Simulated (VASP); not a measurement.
A convergence study with VASP on Nb (bcc): one setting is varied, all else stays as given below, so the limit is that of these other settings. Each run relaxes cell and ions from the cell shown.

```
CELL_PARAMETERS angstrom
     -1.65000     1.65000     1.65000
      1.65000    -1.65000     1.65000
      1.65000     1.65000    -1.65000
ATOMIC_POSITIONS crystal
  Nb 0.00000 0.00000 0.00000
```

These are PBEsol GGA, VASP's PBE PAW potentials (set 64) (plane waves; VASP 6.6.1) values and carry that method's errors. The tightest run used: 550 eV cut-off, 20×20×20 Γ-centred mesh, first-order Methfessel-Paxton smearing of 0.10 eV, potentials Nb_sv.

```tsv
setting	relaxed volume (Å³/atom)	E (eV/atom)	irreducible k-points
2×2×2 mesh	15.485	-12.1952	3
3×3×3 mesh	17.178	-11.0559	4
4×4×4 mesh	17.917	-10.9679	8
5×5×5 mesh	17.342	-10.9050	10
6×6×6 mesh	17.178	-10.9532	16
7×7×7 mesh	17.506	-10.9231	20
8×8×8 mesh	17.548	-10.9770	29
9×9×9 mesh	17.437	-10.9629	35
10×10×10 mesh	17.501	-10.9277	47
```

These are the cheaper rows. Estimate the results at 20×20×20 mesh, and how far the last row shown lies from them.

```json
[
 {"quantity": "relaxed volume (Å³/atom)", "tightest run": "17.468", "last row shown is off by": "0.033"},
 {"quantity": "E (eV/atom)", "tightest run": "-10.9537", "last row shown is off by": "0.0261"}
]
```

VASP warned of too few bands at 2×2×2 mesh.

The compound is Nb in the bcc structure.
